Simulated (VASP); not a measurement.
# Gap of SnSO, level by level

How does the gap of SnSO depend on the functional? The levels: PBE, LDA, PBEsol, r2SCAN, TB-mBJ, HSE06, BLYP, r2SCANh, PBE-EpsX, HSE03, PBE + SOC and r2SCAN + SOC. The cell is invented: it takes the structure of a Materials Project entry for SnSeS (space group 156 there), with some of its atoms replaced by other elements, volume scaled by an estimate. It may not be a known or stable phase. LASPH is on for some levels and off for others; the table marks which.

Program: VASP 6.6.1. Level of theory: PBE; plane waves and PAW (Sn_d, S, O), in the first sound run; inputs show where later runs differ. Results are calculated unless marked as measured.

This is a report of a sequence of runs, with most program output left out.

**1. Set-up**

Before any relaxation, the start is as follows. It takes space group P3m1 (No. 156, trigonal). The conventional cell has a = 3.410 Å, b = 3.410 Å, c = 5.772 Å, α = 90.00°, β = 90.00°, γ = 120.00°. Nearest to Sn lie 3 S at 2.37 Å and 3 O at 2.44 Å. Nearest to S lie 3 Sn at 2.37 Å. Nearest to O lie 3 Sn at 2.44 Å. It derives from SnSeS. It takes the structure of a Materials Project entry for SnSeS (space group 156 there), with some of its atoms replaced by other elements, volume scaled by an estimate. Farther neighbours and most contacts between anions are not listed.

Coordinates:

```cif
data_structure
_symmetry_space_group_name_H-M 'P3m1'
_symmetry_Int_Tables_number 156
_cell_length_a 3.4104
_cell_length_b 3.4104
_cell_length_c 5.7720
_cell_angle_alpha 90.000
_cell_angle_beta 90.000
_cell_angle_gamma 120.000
_cell_volume 58.14
loop_
_atom_site_label
_atom_site_type_symbol
_atom_site_symmetry_multiplicity
_atom_site_Wyckoff_symbol
_atom_site_fract_x
_atom_site_fract_y
_atom_site_fract_z
_atom_site_occupancy
Sn1 Sn 1 b 0.33333 0.66667 0.00765 1
S1 S 1 c 0.66667 0.33333 0.23464 1
O1 O 1 a 0.00000 0.00000 0.75771 1
```

**2. Relaxation of the start cell**

The start need not lie at this functional's minimum. ISIF = 3 frees volume, shape and positions, and EDIFFG sets the threshold on forces and stress at which the search stops. PBE, the usual starting point, adds the gradient of the density.

INCAR reads:

```
SYSTEM = SnSO
PREC = Accurate
ENCUT = 520
EDIFF = 1E-06
NELM = 100
ISMEAR = -1
SIGMA = 0.05
LREAL = .FALSE.
ALGO = Normal
GGA = PE
LORBIT = 11
LWAVE = .FALSE.
LCHARG = .FALSE.
KPAR = 4
IBRION = 2
NSW = 60
ISIF = 3
EDIFFG = -0.01
```

POSCAR reads:

```
SnSO
1.0
    3.4104040000      0.0000000000      0.0000000000
   -1.7052020000      2.9534970000      0.0000000000
    0.0000000000      0.0000000000      5.7720020000
Sn S O
1 1 1
Direct
    0.3333333300      0.6666666700      0.0076460600
    0.6666666700      0.3333333300      0.2346445400
    0.0000000000      0.0000000000      0.7577104000
```

KPOINTS reads:

```
Automatic mesh
0
Gamma
9 9 5
0 0 0
```

Potentials, in the order of the species: Sn_d, S and O (PBE family, release 64).

Run with:

```sh
$ mpirun -np 4 vasp_std
```

It took 7.9 min on 4 MPI ranks of AMD EPYC 7R43, shared host; peak memory 0.82 GiB.

The gap is read on the k-mesh alone, so it is an upper bound where the band edges lie off the mesh, and a coarse mesh can show a gap where there is none. The bonds form layers, held to each other by dispersion, which PBE lacks, so the spacing between them is unreliable. The run keeps the 6 symmetry operations of its start, so it cannot find a distortion of lower symmetry.

Step by step:

```csv
step,energy less that of the first step (eV),largest force (eV/Å),pressure (GPa),volume (Å³)
1,0.0000,6.4318,4.63,58.14
2,-0.8403,2.0458,-9.48,62.89
3,-1.0060,1.4457,-7.15,61.32
4,-1.1691,0.4629,4.01,54.74
5,-1.1959,0.3530,0.33,56.41
6,-1.1959,0.3375,0.53,56.32
7,-1.2034,0.1195,0.53,56.60
8,-1.2037,0.1281,0.54,56.68
9,-1.2054,0.1062,-0.21,57.25
10,-1.2054,0.1081,-0.32,57.33
11,-1.2071,0.0970,-0.11,57.46
12,-1.2083,0.1728,0.30,57.69
13,-1.2098,0.1343,0.31,57.94
14,-1.2132,0.0608,0.38,58.70
15,-1.2147,0.2481,0.61,60.22
16,-1.2156,0.2243,0.45,60.52
17,-1.2174,0.1679,0.00,61.43
18,-1.2167,0.1121,-0.82,63.25
19,-1.2178,0.1277,-0.31,62.12
20,-1.2183,0.0832,-0.18,62.07
21,-1.2187,0.0114,0.02,61.97
22,-1.2187,0.0080,0.00,61.98
```

```csv
"conventional cell, symmetrised",before,after,change
a (Å),3.410,3.467,+1.7 %
b (Å),3.410,3.467,+1.7 %
c (Å),5.772,5.955,+3.2 %
volume (Å³/atom),19.38,20.66,+6.6 %
```

The atoms that moved most (Å, as changes of fractional coordinates times the final cell):

```csv
atom,dx,dy,dz,length
O3,0.000,0.000,0.301,0.301
Sn1,0.000,0.000,-0.240,0.240
S2,0.000,0.000,-0.061,0.061
```

Final coordinates:

```xyz
3
Lattice="3.4667 0.0000 0.0000 -1.7333 3.0022 0.0000 0.0000 0.0000 5.9549" Properties=species:S:1:pos:R:3 pbc="T T T"
Sn    0.0000    2.0015   -0.1947
S     1.7333    1.0007    1.3364
O     0.0000    0.0000    4.8132
```

This step gave:

| Property | Result |
| --- | --- |
| electrons | 26 |
| bands | 17 |
| irreducible k-points | 50 |
| symmetry operations | 6 |
| free energy (TOTEN) | -15.21 eV |
| Fermi energy | 3.994 eV |
| pressure | 0.004207 GPa |
| metallic, judged on the points sampled | no |
| valence top at k | 0, 0, 0.4 |
| conduction bottom at k | 0, 0, 0 |
| least direct gap at k | 0, 0, 0 |
| SCF cycles over all ionic steps | 178 |
| gap on the k-mesh | 0.5296 eV |
| least direct gap on the k-mesh | 0.5370 eV |

It ends with a largest force of 0.008 eV/Å and a pressure of 0.00 GPa.

**3. Second relaxation**

The basis stayed that of the start cell while the cell moved. A rerun from the cell reached resets it; the error of the finite cutoff stays.

INCAR is that of step 2.

POSCAR reads:

```
SnSO
1.0
    3.4666904318      0.0000000000      0.0000000000
   -1.7333452159      3.0022425013      0.0000000000
    0.0000000000      0.0000000000      5.9549002706
Sn S O
1 1 1
Direct
    0.3333333300      0.6666666700      0.9673114041
    0.6666666700      0.3333333300      0.2244190825
    0.0000000000      0.0000000000      0.8082705134
```

KPOINTS is that of step 2.

Run with:

```sh
$ mpirun -np 4 vasp_std
```

Elapsed: 64 s, on 4 MPI ranks; peak memory 0.77 GiB; 4.1 min of CPU time.

Little changed from the start: no atom moved by 0.005 Å and no cell edge by 0.1 %.

This step gave:

| Property | Result |
| --- | --- |
| free energy (TOTEN) | -15.22 eV |
| Fermi energy | 3.986 eV |
| pressure | -0.009591 GPa |
| SCF cycles over all ionic steps | 23 |
| gap on the k-mesh | 0.5265 eV |
| least direct gap on the k-mesh | 0.5339 eV |

It ends with a largest force of 0.008 eV/Å and a pressure of -0.01 GPa. The volume moved by only 0.08 %, so the volume is settled.

**4. Bands with PBE, k 5×5×3**

Levels along the symmetry lines show where the bands peak and cross; KPOINTS_OPT computes them in the converged potential.

INCAR reads:

```
SYSTEM = SnSO
PREC = Accurate
ENCUT = 520
EDIFF = 1E-06
NELM = 100
ISMEAR = 0
SIGMA = 0.02
LREAL = .FALSE.
ALGO = Normal
GGA = PE
LORBIT = 11
LWAVE = .FALSE.
LCHARG = .FALSE.
KPAR = 4
```

POSCAR reads:

```
SnSO
1.0
    3.4671176086      0.0000000000      0.0000000000
   -1.7335588043      3.0026124474      0.0000000000
    0.0000000000      0.0000000000      5.9579538463
Sn S O
1 1 1
Direct
    0.3333333300      0.6666666700      0.9673317131
    0.6666666700      0.3333333300      0.2244465511
    0.0000000000      0.0000000000      0.8082227358
```

KPOINTS reads:

```
Automatic mesh
0
Gamma
5 5 3
0 0 0
```

KPOINTS_OPT reads:

```
Line mode
16
Line-mode
Reciprocal
  0.00000000   0.00000000   0.00000000 GAMMA
  0.50000000   0.00000000   0.00000000 M

  0.50000000   0.00000000   0.00000000 M
  0.33333333   0.33333333   0.00000000 K

  0.33333333   0.33333333   0.00000000 K
  0.00000000   0.00000000   0.00000000 GAMMA

  0.00000000   0.00000000   0.00000000 GAMMA
  0.00000000   0.00000000   0.50000000 A

  0.00000000   0.00000000   0.50000000 A
  0.50000000   0.00000000   0.50000000 L

  0.50000000   0.00000000   0.50000000 L
  0.33333333   0.33333333   0.50000000 H

  0.33333333   0.33333333   0.50000000 H
  0.00000000   0.00000000   0.50000000 A

  0.50000000   0.00000000   0.50000000 L
  0.50000000   0.00000000   0.00000000 M

  0.33333333   0.33333333   0.00000000 K
  0.33333333   0.33333333   0.50000000 H
```

Run with:

```sh
$ mpirun -np 4 vasp_std
```

Elapsed: 65 s, on 4 MPI ranks; peak memory 0.7 GiB.

Spin-orbit coupling is off here; it can split and shift levels that hold much weight on Sn by tenths of an eV or more.

Numbers from this step:

| Item | Value |
| --- | --- |
| SCF cycles | 13 |
| irreducible k-points | 12 |
| free energy (TOTEN) | -15.20 eV |
| Fermi energy | 3.834 eV |
| pressure | 0.06324 GPa |
| least gap on mesh and path | 0.5169 eV |
| least direct gap on mesh and path | 0.5260 eV |
| valence top at k | 0, 0, 0.4667 |

Electronic bands along the path, in eV, zero at the valence-band top; v1 is the highest filled band, c1 the lowest empty one:

```csv
point,v4,v3,v2,v1,c1,c2
Γ,-2.61,-1.26,-0.01,-0.01,0.52,4.67
0.53 of the way,-3.22,-2.37,-1.07,-0.42,2.19,4.37
M,-3.67,-2.54,-1.17,-0.66,1.91,4.90
0.47 of the way,-4.04,-2.70,-1.32,-1.11,2.46,5.84
K,-3.93,-3.56,-1.54,-1.13,2.91,6.39
0.47 of the way,-3.70,-2.16,-1.35,-0.84,2.52,4.89
Γ,-2.61,-1.26,-0.01,-0.01,0.52,4.67
0.53 of the way,-2.61,-1.62,0.00,0.00,0.97,4.64
A,-2.61,-1.87,0.00,0.00,1.30,4.59
0.47 of the way,-3.09,-1.96,-1.49,-0.38,2.28,4.79
L,-3.65,-2.27,-1.17,-0.70,1.78,4.92
0.47 of the way,-4.10,-2.65,-1.16,-1.01,2.35,5.89
H,-4.05,-3.67,-1.27,-0.88,2.93,5.77
0.47 of the way,-3.55,-2.08,-1.43,-0.93,2.56,5.47
A,-2.61,-1.87,0.00,0.00,1.30,4.59
jump to L,-3.65,-2.27,-1.17,-0.70,1.78,4.92
0.47 of the way,-3.66,-2.40,-1.15,-0.68,1.83,4.90
M,-3.67,-2.54,-1.17,-0.66,1.91,4.90
jump to K,-3.93,-3.56,-1.54,-1.13,2.91,6.39
0.47 of the way,-3.99,-3.61,-1.42,-1.02,2.92,6.10
H,-4.05,-3.67,-1.27,-0.88,2.93,5.77
```

Of the projections kept (Sn, S, O), the largest for each band there, as a share of the weight inside these atoms' spheres; weight between the spheres isn't counted:

```csv
point,v4,v3,v2,v1,c1,c2
Γ,O 0.87,O 0.80,S 0.87,S 0.87,Sn 0.51,Sn 0.61
M,O 0.68,O 0.56,S 0.47,S 0.69,Sn 0.55,Sn 0.67
K,S 0.36,O 0.38,O 0.68,S 0.63,Sn 0.44,Sn 0.59
Γ,O 0.87,O 0.80,S 0.87,S 0.87,Sn 0.51,Sn 0.61
A,O 0.87,O 0.83,S 0.87,S 0.87,Sn 0.54,Sn 0.57
L,O 0.69,O 0.58,S 0.47,S 0.70,Sn 0.52,Sn 0.60
```

The gap is 0.52 eV, indirect. The direct gap lies only 0.009 eV higher.

**5. Bands with LDA, k 5×5×3**

This step: LDA; plane waves and PAW (Sn_d, S, O); invented cell (VASP 6.6.1).

LDA, the lowest rung, knows the local density alone.

INCAR: that of step 4 with these lines changed.

```diff
@@ -9,3 +9,3 @@
 ALGO = Normal
-GGA = PE
+GGA = CA
 LORBIT = 11
```

POSCAR is that of step 4.

KPOINTS is that of step 4.

KPOINTS_OPT is that of step 4.

Run with:

```sh
$ mpirun -np 4 vasp_std
```

Elapsed: 53 s, on 4 MPI ranks; peak memory 0.57 GiB.

The PAW data sets were made with PBE, though LDA sets exist; this is a small mismatch. At this level the cell is under a tension of 5.0 GPa, so at these settings it is away from equilibrium.

Numbers from this step:

| Item | Value |
| --- | --- |
| free energy (TOTEN) | -17.23 eV |
| Fermi energy | 3.517 eV |
| pressure | -5.001 GPa |
| least gap on mesh and path | 0.3522 eV |
| least direct gap on mesh and path | 0.3613 eV |
| valence top at k | 0, 0, 0.5 |

Electronic bands along the path, in eV, zero at the valence-band top; v1 is the highest filled band, c1 the lowest empty one:

```csv
point,v4,v3,v2,v1,c1,c2
Γ,-2.69,-1.34,-0.01,-0.01,0.35,4.46
0.53 of the way,-3.31,-2.44,-1.11,-0.43,2.04,4.15
M,-3.77,-2.61,-1.20,-0.67,1.74,4.69
0.47 of the way,-4.13,-2.77,-1.37,-1.14,2.30,5.64
K,-4.00,-3.65,-1.60,-1.15,2.75,6.23
0.47 of the way,-3.78,-2.23,-1.39,-0.87,2.38,4.68
Γ,-2.69,-1.34,-0.01,-0.01,0.35,4.46
0.53 of the way,-2.69,-1.72,0.00,0.00,0.82,4.42
A,-2.69,-1.97,0.00,0.00,1.16,4.36
0.47 of the way,-3.18,-2.02,-1.56,-0.39,2.14,4.58
L,-3.75,-2.33,-1.21,-0.72,1.60,4.72
0.47 of the way,-4.20,-2.71,-1.20,-1.03,2.18,5.71
H,-4.13,-3.77,-1.32,-0.89,2.78,5.59
0.47 of the way,-3.63,-2.14,-1.48,-0.97,2.42,5.30
A,-2.69,-1.97,0.00,0.00,1.16,4.36
jump to L,-3.75,-2.33,-1.21,-0.72,1.60,4.72
0.47 of the way,-3.75,-2.47,-1.18,-0.70,1.65,4.69
M,-3.77,-2.61,-1.20,-0.67,1.74,4.69
jump to K,-4.00,-3.65,-1.60,-1.15,2.75,6.23
0.47 of the way,-4.06,-3.70,-1.48,-1.03,2.77,5.93
H,-4.13,-3.77,-1.32,-0.89,2.78,5.59
```

Of the projections kept (Sn, S, O), the largest for each band there, as a share of the weight inside these atoms' spheres; weight between the spheres isn't counted:

```csv
point,v4,v3,v2,v1,c1,c2
Γ,O 0.87,O 0.80,S 0.86,S 0.86,Sn 0.49,Sn 0.61
M,O 0.68,O 0.57,S 0.48,S 0.68,Sn 0.54,Sn 0.67
K,O 0.36,O 0.38,O 0.68,S 0.63,Sn 0.43,Sn 0.65
Γ,O 0.87,O 0.80,S 0.86,S 0.86,Sn 0.49,Sn 0.61
A,O 0.87,O 0.83,S 0.86,S 0.86,Sn 0.53,Sn 0.55
L,O 0.69,O 0.59,S 0.48,S 0.69,Sn 0.51,Sn 0.60
```

Force by atom:

```csv
atom,x (eV/Å),y (eV/Å),z (eV/Å),size
Sn1,0.000,0.000,-0.015,0.015
S2,0.000,0.000,-0.435,0.435
O3,0.000,0.000,0.450,0.450
```

The gap is 0.35 eV, indirect, from A to Γ. The direct gap lies only 0.009 eV higher. Against PBE that is -0.16 eV; the cost is about the same.

**6. Bands with PBEsol, k 5×5×3**

This step: PBEsol; plane waves and PAW (Sn_d, S, O); invented cell (VASP 6.6.1).

PBEsol restores the gradient expansion of exchange and is tuned for the cells of solids.

INCAR: that of step 5 with these lines changed.

```diff
@@ -9,3 +9,3 @@
 ALGO = Normal
-GGA = CA
+GGA = PS
 LORBIT = 11
```

POSCAR is that of step 5.

KPOINTS is that of step 5.

KPOINTS_OPT is that of step 5.

Run with:

```sh
$ mpirun -np 4 vasp_std
```

Elapsed: 49 s, on 4 MPI ranks; peak memory 0.68 GiB; 3.2 min of CPU time.

The PAW data sets were made with PBE, which is usual practice but a small mismatch for other functionals. At this level the cell is under a tension of 3.0 GPa, so at these settings it is away from equilibrium.

Electronic bands along the path, in eV, zero at the valence-band top; v1 is the highest filled band, c1 the lowest empty one:

```csv
point,v4,v3,v2,v1,c1,c2
Γ,-2.65,-1.29,-0.01,-0.01,0.44,4.53
0.53 of the way,-3.27,-2.41,-1.09,-0.43,2.12,4.25
M,-3.72,-2.58,-1.18,-0.67,1.83,4.77
0.47 of the way,-4.10,-2.75,-1.35,-1.13,2.39,5.74
K,-4.00,-3.62,-1.57,-1.14,2.84,6.31
0.47 of the way,-3.75,-2.20,-1.37,-0.85,2.46,4.79
Γ,-2.65,-1.29,-0.01,-0.01,0.44,4.53
0.53 of the way,-2.65,-1.66,0.00,0.00,0.90,4.50
A,-2.65,-1.90,0.00,0.00,1.23,4.46
0.47 of the way,-3.14,-2.00,-1.52,-0.39,2.22,4.67
L,-3.71,-2.31,-1.19,-0.72,1.70,4.80
0.47 of the way,-4.16,-2.69,-1.18,-1.02,2.28,5.79
H,-4.12,-3.73,-1.30,-0.89,2.87,5.68
0.47 of the way,-3.60,-2.12,-1.46,-0.95,2.50,5.37
A,-2.65,-1.90,0.00,0.00,1.23,4.46
jump to L,-3.71,-2.31,-1.19,-0.72,1.70,4.80
0.47 of the way,-3.71,-2.44,-1.17,-0.69,1.74,4.77
M,-3.72,-2.58,-1.18,-0.67,1.83,4.77
jump to K,-4.00,-3.62,-1.57,-1.14,2.84,6.31
0.47 of the way,-4.06,-3.67,-1.45,-1.03,2.86,6.00
H,-4.12,-3.73,-1.30,-0.89,2.87,5.68
```

Of the projections kept (Sn, S, O), the largest for each band there, as a share of the weight inside these atoms' spheres; weight between the spheres isn't counted:

```csv
point,v4,v3,v2,v1,c1,c2
Γ,O 0.87,O 0.80,S 0.87,S 0.87,Sn 0.50,Sn 0.61
M,O 0.68,O 0.56,S 0.47,S 0.68,Sn 0.55,Sn 0.66
K,S 0.36,O 0.38,O 0.68,S 0.63,Sn 0.44,Sn 0.59
Γ,O 0.87,O 0.80,S 0.87,S 0.87,Sn 0.50,Sn 0.61
A,O 0.87,O 0.83,S 0.87,S 0.87,Sn 0.53,Sn 0.56
L,O 0.69,O 0.58,S 0.47,S 0.69,Sn 0.52,Sn 0.60
```

The gap is 0.44 eV, indirect, from A to Γ. The direct gap lies only 0.009 eV higher. Against PBE that is -0.08 eV; this run took 0.75 times the core time.

**7. Bands with r2SCAN, k 5×5×3**

This step: r2SCAN; plane waves and PAW (Sn_d, S, O); invented cell (VASP 6.6.1).

r2SCAN adds the kinetic-energy density, costs more than a GGA and is run with LASPH.

INCAR: that of step 6 with these lines changed.

```diff
@@ -9,3 +9,4 @@
 ALGO = Normal
-GGA = PS
+METAGGA = R2SCAN
+LASPH = .TRUE.
 LORBIT = 11
```

POSCAR is that of step 6.

KPOINTS is that of step 6.

KPOINTS_OPT is that of step 6.

Run with:

```sh
$ mpirun -np 4 vasp_std
```

It took 2.2 min on 4 MPI ranks; peak memory 0.72 GiB.

At this level the cell is under a tension of 3.2 GPa, so at these settings it is away from equilibrium.

The electronic bands at the labelled points (eV, zero at the valence-band top; v1 is the highest filled band, c1 the lowest empty one):

```csv
point,v4,v3,v2,v1,c1,c2
Γ,-2.73,-1.36,-0.01,-0.01,0.84,5.28
0.53 of the way,-3.33,-2.44,-1.17,-0.43,2.58,4.85
M,-3.79,-2.65,-1.24,-0.68,2.29,5.45
0.47 of the way,-4.15,-2.81,-1.37,-1.17,2.86,6.40
K,-4.04,-3.65,-1.64,-1.17,3.33,6.95
0.47 of the way,-3.81,-2.25,-1.39,-0.90,2.94,5.36
Γ,-2.73,-1.36,-0.01,-0.01,0.84,5.28
0.53 of the way,-2.73,-1.74,0.00,0.00,1.31,5.25
A,-2.73,-2.00,0.00,0.00,1.67,5.19
0.47 of the way,-3.21,-2.01,-1.61,-0.39,2.68,5.30
L,-3.77,-2.38,-1.24,-0.73,2.16,5.45
0.47 of the way,-4.22,-2.74,-1.22,-1.06,2.74,6.45
H,-4.17,-3.77,-1.38,-0.91,3.36,6.31
0.47 of the way,-3.66,-2.17,-1.50,-0.98,2.97,5.99
A,-2.73,-2.00,0.00,0.00,1.67,5.19
jump to L,-3.77,-2.38,-1.24,-0.73,2.16,5.45
0.47 of the way,-3.78,-2.51,-1.22,-0.71,2.21,5.43
M,-3.79,-2.65,-1.24,-0.68,2.29,5.45
jump to K,-4.04,-3.65,-1.64,-1.17,3.33,6.95
0.47 of the way,-4.10,-3.71,-1.52,-1.05,3.34,6.64
H,-4.17,-3.77,-1.38,-0.91,3.36,6.31
```

Of the projections kept (Sn, S, O), the largest for each band there, as a share of the weight inside these atoms' spheres; weight between the spheres isn't counted:

```csv
point,v4,v3,v2,v1,c1,c2
Γ,O 0.86,O 0.78,S 0.86,S 0.86,Sn 0.55,Sn 0.62
M,O 0.68,O 0.59,S 0.49,S 0.69,Sn 0.57,Sn 0.69
K,O 0.37,O 0.38,O 0.66,S 0.63,Sn 0.46,Sn 0.61
Γ,O 0.86,O 0.78,S 0.86,S 0.86,Sn 0.55,Sn 0.62
A,O 0.86,O 0.82,S 0.86,S 0.86,Sn 0.56,Sn 0.58
L,O 0.69,O 0.61,S 0.50,S 0.70,Sn 0.54,Sn 0.62
```

The gap is 0.84 eV, indirect. The direct gap lies only 0.008 eV higher. Against PBE that is +0.32 eV; this run took 2 times the core time.

**8. Bands with TB-mBJ, k 5×5×3**

This step: TB-mBJ; plane waves and PAW (Sn_d, S, O); invented cell (VASP 6.6.1).

TB-mBJ is a local potential fitted to gaps: it costs far less than a hybrid but gives no energy.

INCAR: that of step 7 with these lines changed.

```diff
@@ -4,3 +4,3 @@
 EDIFF = 1E-06
-NELM = 100
+NELM = 150
 ISMEAR = 0
@@ -9,3 +9,3 @@
 ALGO = Normal
-METAGGA = R2SCAN
+METAGGA = MBJ
 LASPH = .TRUE.
```

POSCAR is that of step 7.

KPOINTS is that of step 7.

KPOINTS_OPT is that of step 7.

Run with:

```sh
$ mpirun -np 4 vasp_std
```

Wall time 79 s (4 MPI ranks); peak memory 0.72 GiB.

This functional is a potential without an energy, so its energies, forces and stress mean nothing and are not read.

The electronic bands at the labelled points (eV, zero at the valence-band top; v1 is the highest filled band, c1 the lowest empty one):

```csv
point,v4,v3,v2,v1,c1,c2
Γ,-2.51,-1.23,-0.01,-0.01,1.80,5.99
0.53 of the way,-3.03,-2.09,-1.08,-0.36,3.27,5.83
M,-3.44,-2.39,-1.04,-0.57,3.05,6.28
0.47 of the way,-3.73,-2.54,-1.15,-0.97,3.52,7.17
K,-3.64,-3.24,-1.45,-0.93,3.94,7.61
0.47 of the way,-3.40,-2.00,-1.18,-0.78,3.56,6.34
Γ,-2.51,-1.23,-0.01,-0.01,1.80,5.99
0.53 of the way,-2.51,-1.48,0.00,0.00,2.12,5.98
A,-2.51,-1.67,0.00,0.00,2.38,5.96
0.47 of the way,-2.93,-1.74,-1.39,-0.32,3.30,6.15
L,-3.42,-2.21,-1.04,-0.61,2.95,6.29
0.47 of the way,-3.78,-2.49,-1.06,-0.89,3.45,7.15
H,-3.73,-3.31,-1.28,-0.76,3.96,7.18
0.47 of the way,-3.30,-1.96,-1.25,-0.81,3.58,6.76
A,-2.51,-1.67,0.00,0.00,2.38,5.96
jump to L,-3.42,-2.21,-1.04,-0.61,2.95,6.29
0.47 of the way,-3.43,-2.29,-1.03,-0.59,2.99,6.28
M,-3.44,-2.39,-1.04,-0.57,3.05,6.28
jump to K,-3.64,-3.24,-1.45,-0.93,3.94,7.61
0.47 of the way,-3.68,-3.27,-1.37,-0.85,3.95,7.41
H,-3.73,-3.31,-1.28,-0.76,3.96,7.18
```

Of the projections kept (Sn, S, O), the largest for each band there, as a share of the weight inside these atoms' spheres; weight between the spheres isn't counted:

```csv
point,v4,v3,v2,v1,c1,c2
Γ,O 0.87,O 0.73,S 0.87,S 0.87,Sn 0.55,Sn 0.63
M,O 0.70,O 0.64,S 0.56,S 0.70,Sn 0.54,Sn 0.66
K,O 0.43,O 0.40,O 0.60,S 0.66,Sn 0.44,Sn 0.61
Γ,O 0.87,O 0.73,S 0.87,S 0.87,Sn 0.55,Sn 0.63
A,O 0.87,O 0.76,S 0.87,S 0.87,Sn 0.53,Sn 0.62
L,O 0.71,O 0.66,S 0.57,S 0.71,Sn 0.53,Sn 0.63
```

The gap is 1.80 eV, indirect. The direct gap lies only 0.005 eV higher. Against PBE that is +1.29 eV; this run took 1.2 times the core time.

[end of part 1 of 3]

[Lines on the potential files, build, host, timing and source positions are cut from VASP's logs without a mark.]

[Logs are printed without paths, hosts, clocks, repeated set-up lines and the standing remarks that a program may print on its own settings, such as how far it seeks lower states.]

[Hosts, paths, dates, database ids (printed as entryN), source tags and the programs' standing remarks are cut or masked in the printed files.]

[A measured line is paired with the nearest computed mode of its activity, which favours agreement.]

[In band tables of VASP the shares of atoms and orbitals are scaled to a sum of 1 inside the atoms' spheres.]
